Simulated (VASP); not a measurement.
# Os5Pt3 (R-3m) in VASP: further runs

The runs below take Os5Pt3 through single point, relaxation of volume and atoms at fixed shape, with PBEsol.

Everything below comes from runs of VASP 6.6.1. Logs are shortened: lines on timing, memory, paths and dates and some standing lists are left out, and cuts for length are marked.

### Step 1. The cell of the first run

The structure is trigonal, space group R-3m (No. 166). The conventional cell has a = 5.446 Å, b = 5.446 Å, c = 13.339 Å, α = 90.00°, β = 90.00°, γ = 120.00°. Os (site symmetry 2/m) has 8 Os at 2.72 Å and 4 Pt at 2.72 Å within 3.6 Å. Within 3.6 Å of Os (site symmetry -3m) lie 6 Os at 2.72 Å and 6 Pt at 2.72 Å. Os (site symmetry -3m) has 6 Os at 2.72 Å and 6 Pt at 2.72 Å within 3.6 Å. Within 3.6 Å of Pt (site symmetry 2/m) lie 8 Os at 2.72 Å and 4 Pt at 2.72 Å.

### Step 2. Single point, PBEsol

Contents of INCAR:

```
SYSTEM = Os5Pt3
PREC     = Accurate       ! precision mode
ENCUT    = 600            ! plane-wave cutoff, eV
EDIFF    = 1E-6           ! SCF threshold, eV
ISMEAR   = -1             ! smearing method
SIGMA    = 0.1            ! smearing width, eV
LREAL    = .False.        ! projectors in reciprocal space
LASPH    = .True.         ! aspherical terms in the spheres
NELM     = 120            ! most SCF steps
ALGO     = Normal         ! electronic algorithm
ISIF     = 2              ! what is computed and relaxed
LWAVE    = .False.        ! write WAVECAR
LCHARG   = .True.         ! write CHGCAR
GGA      = PS             ! functional
LELF     = .True.         ! ELF
LVHAR    = .True.       
NBANDS   = 45             ! bands
GGA_COMPAT= .False.
```

Contents of KPOINTS:

```
Automatic mesh
0
Gamma
  5 5 5
  0 0 0
```

Contents of POSCAR:

```
Os5Pt3
1.0
    0.0000000000      3.8506214706      3.8506214706
    3.8506214706      0.0000000000      3.8506214706
    3.8506214706      3.8506214706      0.0000000000
Os Pt
5 3
Direct
    0.0000000000      0.0000000000      0.0000000000
    0.0000000000      0.0000000000      0.5000000000
    0.0000000000      0.5000000000      0.0000000000
    0.0000000000      0.5000000000      0.5000000000
    0.5000000000      0.5000000000      0.0000000000
    0.5000000000      0.0000000000      0.0000000000
    0.5000000000      0.0000000000      0.5000000000
    0.5000000000      0.5000000000      0.5000000000
```

Potentials or basis: VASP PAW PBE potentials, release 64 (Os, Pt).

On the command line:

```bash
$ cat potpaw_PBE.64/Os/POTCAR potpaw_PBE.64/Pt/POTCAR > POTCAR
$ mpirun -np 1 vasp_std > vasp.out
```

OUTCAR:

```text
SYSTEM = Os5Pt3
   PREC = Accurate
   ENCUT = 600
   EDIFF = 1E-6
   ISMEAR = -1
   LREAL = .False.
   LASPH = .True.
   NELM = 120
   ISIF = 2
   GGA = PS

 ion  position               nearest neighbor table
   1  0.000  0.000  0.000-   2 2.72   3 2.72   6 2.72   2 2.72   4 2.72   7 2.72   3 2.72   4 2.72
                             5 2.72   5 2.72   6 2.72   7 2.72
   2  0.000  0.000  0.500-   1 2.72   4 2.72   7 2.72   1 2.72   3 2.72   6 2.72   3 2.72   4 2.72
                             8 2.72   6 2.72   7 2.72   8 2.72
   3  0.000  0.500  0.000-   1 2.72   4 2.72   5 2.72   2 2.72   4 2.72   8 2.72   1 2.72   2 2.72
                             6 2.72   5 2.72   6 2.72   8 2.72
   4  0.000  0.500  0.500-   2 2.72   3 2.72   8 2.72   1 2.72   3 2.72   5 2.72   1 2.72   2 2.72
                             7 2.72   5 2.72   7 2.72   8 2.72
   5  0.500  0.500  0.000-   3 2.72   6 2.72   8 2.72   4 2.72   7 2.72   8 2.72   1 2.72   6 2.72
                             7 2.72   1 2.72   3 2.72   4 2.72
   6  0.500  0.000  0.000-   1 2.72   5 2.72   7 2.72   2 2.72   7 2.72   8 2.72   3 2.72   5 2.72
                             8 2.72   1 2.72   2 2.72   3 2.72
   7  0.500  0.000  0.500-   2 2.72   6 2.72   8 2.72   1 2.72   5 2.72   6 2.72   4 2.72   5 2.72
                             8 2.72   1 2.72   2 2.72   4 2.72
   8  0.500  0.500  0.500-   4 2.72   5 2.72   7 2.72   3 2.72   5 2.72   6 2.72   2 2.72   6 2.72
                             7 2.72   2 2.72   3 2.72   4 2.72

  LATTYP: Found a face centered cubic cell.
 ALAT       =     7.7012429412

  Lattice vectors:

 A1 = (   0.0000000000,   3.8506214706,   3.8506214706)
 A2 = (   3.8506214706,   0.0000000000,   3.8506214706)
 A3 = (   3.8506214706,   3.8506214706,   0.0000000000)

Analysis of symmetry for initial positions (statically):
=====================================================================
 Subroutine PRICEL returns:
 Original cell was already a primitive cell.

 Routine SETGRP: Setting up the symmetry group for a
 face centered cubic supercell.

 Subroutine GETGRP returns: Found 12 space group operations
 (whereof  4 operations were pure point group operations)
 out of a pool of 48 trial point group operations.

The static configuration has the point symmetry C_2h.
 The point group associated with its full space group is D_3d.

Analysis of symmetry for dynamics (positions and initial velocities):
=====================================================================
 Subroutine PRICEL returns:
 Original cell was already a primitive cell.

 Routine SETGRP: Setting up the symmetry group for a
 face centered cubic supercell.

 Subroutine GETGRP returns: Found 12 space group operations
 (whereof  4 operations were pure point group operations)
 out of a pool of 48 trial point group operations.

The dynamic configuration has the point symmetry C_2h.
 The point group associated with its full space group is D_3d.

 Subroutine INISYM returns: Found 12 space group operations
 (whereof  4 operations are pure point group operations),
 and found     1 'primitive' translations

----------------------------------------------------------------------------------------

                                     Primitive cell

  volume of cell :     114.1885

  direct lattice vectors                    reciprocal lattice vectors
     0.000000000  3.850621471  3.850621471    -0.129849169  0.129849169  0.129849169
     3.850621471  0.000000000  3.850621471     0.129849169 -0.129849169  0.129849169
     3.850621471  3.850621471  0.000000000     0.129849169  0.129849169 -0.129849169

  length of vectors
     5.445601107  5.445601107  5.445601107     0.224905359  0.224905359  0.224905359

  position of ions in fractional coordinates (direct lattice)
     0.000000000  0.000000000  0.000000000
     0.000000000  0.000000000  0.500000000
     0.000000000  0.500000000  0.000000000
     0.000000000  0.500000000  0.500000000
     0.500000000  0.500000000  0.000000000
     0.500000000  0.000000000  0.000000000
     0.500000000  0.000000000  0.500000000
     0.500000000  0.500000000  0.500000000

  ion indices of the primitive-cell ions
   primitive index   ion index
                 1           1
                 2           2
                 3           3
                 4           4
                 5           5
                 6           6
                 7           7
                 8           8

----------------------------------------------------------------------------------------

 KPOINTS: Automatic mesh

Automatic generation of k-mesh.
 Grid dimensions read from file:
 generate k-points for:    5    5    5

 Generating k-lattice:

  Cartesian coordinates                     Fractional coordinates (reciprocal lattice)
    -0.025969834  0.025969834  0.025969834     0.200000000  0.000000000  0.000000000
     0.025969834 -0.025969834  0.025969834     0.000000000  0.200000000  0.000000000
     0.025969834  0.025969834 -0.025969834     0.000000000  0.000000000  0.200000000

  Length of vectors
     0.044981072  0.044981072  0.044981072

  Shift w.r.t. Gamma in fractional coordinates (k-lattice)
     0.000000000  0.000000000  0.000000000

 Subroutine IBZKPT returns following result:
 ===========================================

 Found     19 irreducible k-points:

 Following reciprocal coordinates:
            Coordinates               Weight
  0.000000  0.000000  0.000000      1.000000
  0.200000  0.000000  0.000000      2.000000
  0.000000  0.200000  0.000000      6.000000
  0.400000  0.000000  0.000000      2.000000
  0.000000  0.400000  0.000000      6.000000
  0.200000  0.200000  0.000000      6.000000
[... 11 lines left out ...]
 -0.400000  0.400000  0.200000     12.000000
  0.200000 -0.400000  0.400000     12.000000
   k-points           NKPTS =     19   k-points in BZ     NKDIM =     19   number of bands    NBANDS=     45
   number of dos      NEDOS =    301   number of ions     NIONS =      8
   total plane-waves  NPLWV = 110592
   dimension x,y,z NGX =    48 NGY =   48 NGZ =   48
   dimension x,y,z NGXF=    96 NGYF=   96 NGZF=   96
   ions per type =               5   3
   NGX,Y,Z   is equivalent  to a cutoff of  14.65, 14.65, 14.65 a.u.
   NGXF,Y,Z  is equivalent  to a cutoff of  29.31, 29.31, 29.31 a.u.
 SYSTEM =  Os5Pt3
   PREC   = accura    normal or accurate (medium, high low for compatibility)
   ISTART =      0    job   : 0-new  1-cont  2-samecut
   ICHARG =      2    charge: 1-file 2-atom 10-const
   ISPIN  =      1    spin polarized calculation?
   LNONCOLLINEAR =      F non collinear calculations
   LSORBIT =      F    spin-orbit coupling
   LASPH  =      T    aspherical Exc in radial PAW
   ENCUT  =  600.0 eV  44.10 Ry    6.64 a.u.  10.88 10.88 10.88*2*pi/ulx,y,z
   NELM   =    120;   NELMIN=  2; NELMDL= -5     # of ELM steps
   EDIFF  = 0.1E-05   stopping-criterion for ELM
   LREAL  =      F    real-space projection
   EDIFFG = 0.1E-04   stopping-criterion for IOM
   NSW    =      0    number of steps for IOM
   IBRION =     -1    ionic relax: 0-MD 1-quasi-New 2-CG
   NFREE  =      0    steps in history (QN), initial steepest desc. (CG)
   ISIF   =      2    stress and relaxation
   ISYM   =      2    0-nonsym 1-usesym 2-fastsym
   POTIM  = 0.5000    time-step for ionic-motion
   TEBEG  =    0.0;   TEEND  =   0.0 temperature during run
   PSTRESS=    0.0 pullay stress
   NELECT =      70.0000    total number of electrons
   NUPDOWN=      -1.0000    fix difference up-down
   EMIN   =  10.00;   EMAX   =-10.00  energy-range for DOS
   EFERMI =   0.00;   METHOD = LEGACY
   ISMEAR =    -1;   SIGMA  =   0.10  broadening in eV -4-tet -1-fermi 0-gaus
   EFERMI_NEDOS =   21; number of points for ismear=-14 and -15
   IALGO  =     38    algorithm
   IMIX   =      4    mixing-type and parameters
     AMIX     =   0.40;   BMIX     =  1.00
     AMIX_MAG =   1.60;   BMIX_MAG =  1.00
  volume/ion in A,a.u.               =      14.27        96.32
  Fermi-wavevector in a.u.,A,eV,Ry     =   1.390700  2.628041 26.314287  1.934046
  Thomas-Fermi vector in A             =   2.514610
   LORBIT       =      0    0 simple, 1 ext, 2 COOP (PROOUT), +10 PAW based schemes
   GGA     = PS    functional components
   LHFCALC =     F    Hartree Fock is set to
   AEXX    =    0.0000 exact exchange contribution
   IVDW    =     0    specifies the selected vdW correction
   LEPSILON=     F    determine dielectric tensor
   LRPA    =     F    only Hartree local field effects (RPA)
 non-spin polarized calculation
  energy-cutoff  :      600.00
  volume of cell :      114.19
 maximum number of plane-waves:      3841
 NGX is ok and might be reduce to    48
   NGX = 21   NGY = 21   NGZ = 21

 number of electron      69.9999999 magnetization

 Free energy of the ion-electron system (eV)
  ---------------------------------------------------
  ext. energy  EPLUGINS =         0.00000000
  ---------------------------------------------------
  free energy    TOTEN  =       -80.65986680 eV

  energy without entropy =      -80.43181093  energy(sigma->0) =      -80.54583886

 E-fermi :  10.4296     XC(G=0): -14.0133

 val. band max:       10.3894107837   @ k =   0.0000  -0.4000   0.4000
 cond. band min:      10.4465371967   @ k =  -0.2000   0.2000   0.0000
 fundamental gap:      0.0571264130
 Fermi energy:        10.4296080154

 k-point     1 :       0.0000    0.0000    0.0000
  band No.  band energies     occupation
      1      -0.6871      2.00000
      2       2.2705      2.00000
      3       2.2872      2.00000
      4       2.2872      2.00000
      5       2.3467      2.00000
      6       2.4458      2.00000
[... 37 lines left out ...]
     44      12.8355      0.00000
     45      12.8495      0.00000

 k-point     2 :       0.2000    0.0000    0.0000
  band No.  band energies     occupation
      1      -0.2504      2.00000
      2       2.3456      2.00000
      3       2.5850      2.00000
      4       2.6117      2.00000
      5       2.6117      2.00000
      6       2.7424      2.00000
[... 37 lines left out ...]
     44      12.9521      0.00000
     45      12.9632      0.00000

 k-point     3 :       0.0000    0.2000    0.0000
  band No.  band energies     occupation
      1      -0.2508      2.00000
      2       2.2989      2.00000
      3       2.6165      2.00000
      4       2.6504      2.00000
      5       2.6740      2.00000
      6       2.7383      2.00000
[... 37 lines left out ...]
     44      12.9481      0.00000
     45      13.0256      0.00000

 k-point     4 :       0.4000    0.0000    0.0000
  band No.  band energies     occupation
      1       0.8649      2.00000
      2       2.0765      2.00000
      3       3.0394      2.00000
      4       3.1567      2.00000
      5       3.1567      2.00000
      6       3.6408      2.00000
[... 661 lines left out ...]
     44      13.2695      0.00000
     45      14.0371      0.00000

 k-point    18 :      -0.4000    0.4000    0.2000
  band No.  band energies     occupation
      1       1.8478      2.00000
      2       2.9956      2.00000
      3       3.0794      2.00000
      4       3.2625      2.00000
      5       3.9853      2.00000
      6       4.0227      2.00000
[... 37 lines left out ...]
     44      12.4179      0.00000
     45      15.0922      0.00000

 k-point    19 :       0.2000   -0.4000    0.4000
  band No.  band energies     occupation
      1       1.8634      2.00000
      2       2.9476      2.00000
      3       3.0635      2.00000
      4       3.2943      2.00000
      5       3.9798      2.00000
      6       4.1739      2.00000
[... 37 lines left out ...]
     44      12.4021      0.00000
     45      15.1632      0.00000

------------------------ aborting loop because EDIFF is reached ----------------------------------------

  FORCE on cell =-STRESS in cart. coord.  units (eV):
  Direction    XX          YY          ZZ          XY          YZ          ZX
  --------------------------------------------------------------------------------------
  -------------------------------------------------------------------------------------
  Total        0.0518346      0.0518346      0.0518346      0.3720347     -0.3720347      0.3720347
  in kB        0.7272901      0.7272901      0.7272901      5.2200121     -5.2200121      5.2200121
  external PRESSURE =       0.7272901 kB  Pullay stress =       0.0000000 kB

 VOLUME and BASIS-vectors are now :
 -----------------------------------------------------------------------------
  energy-cutoff  :      600.00
  volume of cell :      114.19
      direct lattice vectors                 reciprocal lattice vectors
     0.000000000  3.850621471  3.850621471    -0.129849169  0.129849169  0.129849169
     3.850621471  0.000000000  3.850621471     0.129849169 -0.129849169  0.129849169
     3.850621471  3.850621471  0.000000000     0.129849169  0.129849169 -0.129849169

 POSITION                                       TOTAL-FORCE (eV/Angst)
 -----------------------------------------------------------------------------------
      0.00000      0.00000      0.00000        -0.000000      0.000000      0.000000
      1.92531      1.92531      0.00000         0.000000      0.000000      0.000000
      1.92531      0.00000      1.92531        -0.000000      0.000000      0.000000
      3.85062      1.92531      1.92531        -0.000000      0.000000     -0.000000
      1.92531      1.92531      3.85062        -0.000000      0.000000      0.000000
      0.00000      1.92531      1.92531        -0.000000      0.000000      0.000000
      1.92531      3.85062      1.92531         0.000000     -0.000000      0.000000
      3.85062      3.85062      3.85062        -0.000000     -0.000000      0.000000
 -----------------------------------------------------------------------------------
    total drift:                                0.000000      0.000000      0.000000

  FREE ENERGIE OF THE ION-ELECTRON SYSTEM (eV)
  ---------------------------------------------------
  free  energy   TOTEN  =       -80.6598667965 eV

  energy  without entropy=      -80.4318109262  energy(sigma->0) =      -80.54583886
```

Run time: 2.1 min. Hardware: 1 thread of AMD EPYC 9R45 (Zen 5), shared host; peak memory 0.34 GiB.

Results:

```
Free energy            : -80.6599 eV
Pressure               : 0.1 GPa
Band gap on the k mesh : zero (bands 35 and 36 overlap by 2.12 eV)
```

Caveat: the PAW data sets were made with another functional, which shifts forces and pressure a little; spin-orbit coupling is left out, which moves the levels of the heavy elements.

### Step 3. Relaxation of volume and atoms at fixed shape, PBEsol

This run uses another cell than the first one, of 14.35 Å³/atom.

Contents of INCAR:

```
SYSTEM = Os5Pt3
ALGO = Normal
EDIFF = 1E-7
EDIFFG = -0.01
ENCUT = 600
GGA = PS
GGA_COMPAT = .False.
IBRION = 2
ISIF = 8
ISMEAR = -1
LASPH = .True.
LCHARG = .False.
LREAL = .False.
LWAVE = .False.
NELM = 120
NELMIN = 4
NSW = 80
PREC = Accurate
SIGMA = 0.1
```

Contents of KPOINTS:

```
k-points
0
Gamma
  5 5 5
  0 0 0
```

POSCAR, as its differences from that of step 2:

```diff
@@ -2,5 +2,5 @@
 1.0
-    0.0000000000      3.8506214706      3.8506214706
-    3.8506214706      0.0000000000      3.8506214706
-    3.8506214706      3.8506214706      0.0000000000
+    0.0000000000      3.8575000000      3.8575000000
+    3.8575000000      0.0000000000      3.8575000000
+    3.8575000000      3.8575000000      0.0000000000
 Os Pt
```

Potentials or basis: VASP PAW PBE potentials, release 64 (Os, Pt).

On the command line:

```bash
$ cat potpaw_PBE.64/Os/POTCAR potpaw_PBE.64/Pt/POTCAR > POTCAR
$ mpirun -np 1 vasp_std > vasp.out
```

Run time: 5.6 min. Hardware: 1 thread of AMD EPYC 9R45 (Zen 5), shared host; peak memory 0.36 GiB.

The run converged. Its results:

| Property | Result |
| --- | --- |
| Free energy | -80.6600 eV |
| Relaxed volume | 14.28 Å³/atom |
| Relaxed cell | a = 5.446 Å, b = 5.446 Å, c = 5.446 Å, α = 60.00°, β = 60.00°, γ = 60.00° |
| Space group after relaxing (to 0.1 Å) | R-3m (No. 166) |
| Energy gained by relaxing | 0.5 meV/atom |
| Ionic steps | 3 |
| Pressure after relaxing | 0.0 GPa |
| Band gap on the k mesh | zero (bands 35 and 36 overlap by 2.12 eV) |

Stress tensor (GPa, compression positive):
```
-0.01  0.52  0.52
 0.52 -0.01 -0.52
 0.52 -0.52 -0.01
```

The path:
| step | energy change (eV) | largest force (eV/Å) | pressure (GPa) | volume (Å³) |
| --- | --- | --- | --- | --- |
| 1 | 0.0000 | 0.0000 | -1.94 | 114.80 |
| 2 | 0.0523 | 0.0000 | 8.07 | 111.94 |
| 3 | -0.0036 | 0.0000 | -0.01 | 114.21 |

Final structure:
```yaml
crystal:
  lattice:
    - [0.00000, 3.85091, 3.85091]
    - [3.85091, 0.00000, 3.85091]
    - [3.85091, 3.85091, 0.00000]
  atoms:
    - { symbol: Os, position: [0.00000, 0.00000, 0.00000] }
    - { symbol: Os, position: [0.00000, 0.00000, 0.50000] }
    - { symbol: Os, position: [0.00000, 0.50000, 0.00000] }
    - { symbol: Os, position: [0.00000, 0.50000, 0.50000] }
    - { symbol: Os, position: [0.50000, 0.50000, 0.00000] }
    - { symbol: Pt, position: [0.50000, 0.00000, 0.00000] }
    - { symbol: Pt, position: [0.50000, 0.00000, 0.50000] }
    - { symbol: Pt, position: [0.50000, 0.50000, 0.50000] }
```

Levels at points of the mesh, in eV from the Fermi level:
```
           k point  band 33  band 34  band 35  band 36  band 37  band 38
(0.00, 0.00, 0.00)     1.02     1.15     1.23     1.23     1.39     1.49
```

Caveat: the PAW data sets were made with another functional, which shifts forces and pressure a little; spin-orbit coupling is left out, which moves the levels of the heavy elements.

The gap in the log of VASP goes by the Fermi energy; the results here count the filled bands.